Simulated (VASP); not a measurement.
Level of theory: PBE GGA, VASP's PBE PAW potentials (set 64) (plane waves; VASP).

The input files of a VASP run:

**KPOINTS**
```
Automatic mesh
0
Gamma
1 1 1
0 0 0
```

### POSCAR
```
B31N31Si
1
    7.2488848260     0.0000000000     0.0000000000
    0.0000000000     7.2488848260     0.0000000000
    0.0000000000     0.0000000000     7.2488848260
B N Si
31 31 1
Direct
  0.5034099273   0.0039903721   0.0043526244
  0.7556017925   0.2498125888   0.9989047740
  0.7556171468   0.9985304664   0.2502285008
  0.0037435059   0.0013009993   0.0017340977
  0.2543591423   0.2530603523   0.0043637797
  0.5001583918   0.5052328891   0.9989322668
  0.7524958743   0.7526441965   0.9987088477
  0.2543388730   0.0039937139   0.2534381584
  0.7542652424   0.5039197979   0.2356881864
  0.5002092638   0.9985532466   0.5056201179
  0.7543066084   0.2352840909   0.5043207529
  0.7525333302   0.9983081225   0.7530548932
  0.0030174683   0.5021092983   0.9987134929
  0.2516465289   0.7534076086   0.0017210321
  0.0039258799   0.2512076755   0.2516108327
  0.2488677770   0.5052269043   0.2502247124
  0.5015964668   0.7535543258   0.2515990542
  0.0030216928   0.9982984876   0.5025503933
  0.2488543520   0.2498883001   0.5056147789
  0.4856161138   0.5039727373   0.5043405415
  0.7492953430   0.7482036483   0.4993455639
  0.2517042134   0.0013769120   0.7537688692
  0.5016051537   0.2512428075   0.7539353226
  0.7492574938   0.4988972234   0.7486134477
  0.0010519982   0.7506852229   0.2501781210
  0.9985543618   0.4989245428   0.4993364330
  0.2486552314   0.7526682582   0.5025630255
  0.0010515738   0.2497761727   0.7511089976
  0.2486518131   0.5021549049   0.7530673520
  0.5001491836   0.7507071347   0.7511176855
  0.0005057542   0.7501354695   0.7505857387
  0.6373748617   0.1250139689   0.1254287968
  0.8812807259   0.3759549084   0.1220388765
  0.8813163339   0.1216128461   0.3763887159
  0.1292662870   0.1273037451   0.1277213132
  0.3753880211   0.3870386202   0.1254373211
  0.6263155535   0.6309193728   0.1220330244
  0.8788096644   0.8748635411   0.1253805638
  0.3753942590   0.1250494990   0.3874068698
  0.8725602614   0.6221936096   0.3737382869
  0.6263514136   0.1216211012   0.6313149089
  0.8725692132   0.3733160161   0.6226141125
  0.8788225396   0.1249370949   0.8752944731
  0.1252374612   0.6284512739   0.1253868974
  0.3776952971   0.8788699737   0.1277177892
  0.1263311412   0.3762254280   0.3765871574
  0.3719691216   0.6309750515   0.3763943055
  0.6265731309   0.8759745877   0.3765892701
  0.1252535210   0.1249698656   0.6288131097
  0.3719907744   0.3760200791   0.6313182892
  0.6236461335   0.6222417220   0.6226270412
  0.8757441987   0.8735584108   0.6257676496
  0.3777307942   0.1273372049   0.8792581747
  0.6265575062   0.3762111469   0.8763738423
  0.8757052239   0.6253456115   0.8739994982
  0.1259214781   0.8755353696   0.3769929920
  0.1239376230   0.6253947333   0.6257746169
  0.3753492213   0.8749020671   0.6288313125
  0.1259227165   0.3765946263   0.8759373105
  0.3753149374   0.6284926877   0.8752942286
  0.6269402357   0.8755397623   0.8759307064
  0.1267112327   0.8763339683   0.8767106309
  0.5465676189   0.2962096355   0.2965475203
```

**INCAR**
```
ISYM = 0
ALGO = Fast   ! Davidson, then RMM-DIIS
SYSTEM = B31N31Si
LCHARG = F
NUPDOWN = 2
NELMIN = 4
LORBIT = 11   ! lm-projected
NELM = 100
ENCUT = 400   ! plane-wave cut-off (eV)
LASPH = T   ! aspherical one-centre terms
PREC = Normal
LHYPERFINE = T
ISMEAR = 0
MAGMOM = 63*0.0317
LREAL = Auto
SIGMA = 0.05
ISPIN = 2
GGA = PE
LWAVE = T
EDIFF = 1E-6   ! SCF stop (eV)
```

POTCAR, in this order: B N Si (PBE.64 set). Program: vasp_gam. Read from the step before: WAVECAR.

At this cut-off the stress carries a Pulay error, which pulls relaxed volumes low.  The supercell is sampled at Γ alone, which is coarse: total energies, pressure and levels can be off, energies of defects by several tenths of an eV.

NUPDOWN holds the cell moment at 2 μB, so this is the triplet state, set by hand.

Predict the energy per atom (σ→0) and the pressure.

| Property | Result |
|---|---|
| energy per atom (σ→0) | -8548 meV/atom |
| pressure | -1.62 GPa |

OSZICAR:
```
       N       E                     dE             d eps       ncg     rms          rms(c)
DAV:   1    -0.538492580827E+03   -0.53849E+03   -0.63460E-06   696   0.724E-03    0.157E-03
RMM:   2    -0.538492580824E+03    0.26685E-08   -0.76099E-07   410   0.251E-03    0.926E-04
RMM:   3    -0.538492580817E+03    0.75779E-08   -0.14340E-07   474   0.941E-04    0.473E-04
RMM:   4    -0.538492580814E+03    0.27667E-08   -0.15990E-08   241   0.445E-04
   1 F= -.53849258E+03 E0= -.53849258E+03  d E =-.438872E-13  mag=     2.0000
```

The cell is a supercell with a defect, built from BN (zinc blende): Si_N-vac_B.
